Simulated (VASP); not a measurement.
Input for VASP

**POSCAR**
```
Sn
1
   -0.0000000000     3.0433554794     3.0433554794
    3.0433554794     0.0000000000     3.0433554794
    3.0433554794     3.0433554794     0.0000000000
Sn
2
Direct
  0.0000000000   0.0000000000   0.0000000000
  0.2500000000   0.2500000000   0.2500000000
```

INCAR:
```
SYSTEM = Sn
PREC = Accurate
ENCUT = 480
EDIFF = 1E-7
NELM = 100
ALGO = Normal
LREAL = .FALSE.
LASPH = .TRUE.
ISMEAR = 1
SIGMA = 0.1
GGA = PS
LMAXMIX = 4
LWAVE = .FALSE.
LCHARG = .FALSE.
ISIF = 3
IBRION = 2
NSW = 40
EDIFFG = -0.01
PSTRESS = 150
```

**KPOINTS**
```
Automatic mesh
0
Gamma
10 10 10
0 0 0
```

POTCAR, in this order: Sn_d (PBE.64 set). Program: vasp_std.

**Question.** Write an equivalent input for the unnamed code.

**Answer.** One equivalent input (not run):
Unnamed-code input:
```yaml
crystal:
  lattice:
    - [0.0000000, 3.0433555, 3.0433555]
    - [3.0433555, 0.0000000, 3.0433555]
    - [3.0433555, 3.0433555, 0.0000000]
  atoms:
    - { symbol: Sn, position: [0.0000000, 0.0000000, 0.0000000] }
    - { symbol: Sn, position: [0.2500000, 0.2500000, 0.2500000] }
kpoints:
  mp_grid: { grid: [10, 10, 10] }
hamiltonian:
  xc: pbesol
  pseudopotentials: { kind: paw }
scf:
  occupations: { method: methfessel_paxton, width: 0.1 }
  max_iter: 100
relax:
  max_steps: 40
  f_tol: 0.01
  cell: { p_target: 15 }
output: { forces: true, stress: true, eigenvalues: true }
```
Limits of the translation: each code has its own PAW files, so the cut-off isn't converted (ENCUT is set for VASP's; basis.ecutwfc is left out, and the unnamed code then takes the one that its files recommend); the unnamed code stops its SCF on the density residual and VASP on the energy change (EDIFF).

The compound is Sn in the diamond structure, grey tin, stable below 13 °C at ambient pressure only. It was relaxed first under an external pressure of 15 GPa, where this structure is hypothetical: real tin takes denser, metallic phases there.
